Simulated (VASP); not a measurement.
CaF2 (fluorite):

```yaml
crystal:
  lattice:
    - [0.00000, 2.73000, 2.73000]
    - [2.73000, 0.00000, 2.73000]
    - [2.73000, 2.73000, 0.00000]
  atoms:
    - { symbol: Ca, position: [0.00000, 0.00000, 0.00000] }
    - { symbol: F, position: [0.25000, 0.25000, 0.25000] }
    - { symbol: F, position: [0.75000, 0.75000, 0.75000] }
```

The lowest empty band near Γ, direction [100], from PBE with spin-orbit coupling in VASP (PAW); its two spin partners are averaged. The gap over the points computed is 7.28 eV, and the next band on that side lies 1.88 eV away at the edge.

Settings: 520 eV cut-off, 8×8×8 Γ-centred mesh, Gaussian smearing of 0.050 eV, potentials Ca_sv F.

| distance from the edge in k (1/Å) | distance in energy (meV) |
|---|---|
| 0.025 | 4.3 |
| 0.035 | 8.4 |
| 0.050 | 17.2 |
| 0.070 | 33.6 |

Question: Fit E(1 + αE) = ħ²k²/2m* (ħ²/2m0 = 3.810 eV Å²) and predict the row at 0.095 1/Å.

Answer: The rows don't resolve α, so a parabola serves: the electron mass is m* = 0.555 m0, and so 61.9 meV. The run gave 61.7 meV, -0.2 meV from the fit.

Left out are points under 3 meV from the edge, since the levels carry 0.1 meV, and points farther than half the way to the next band.

The compound is CaF2 in the fluorite structure. The cell was not relaxed at this level.
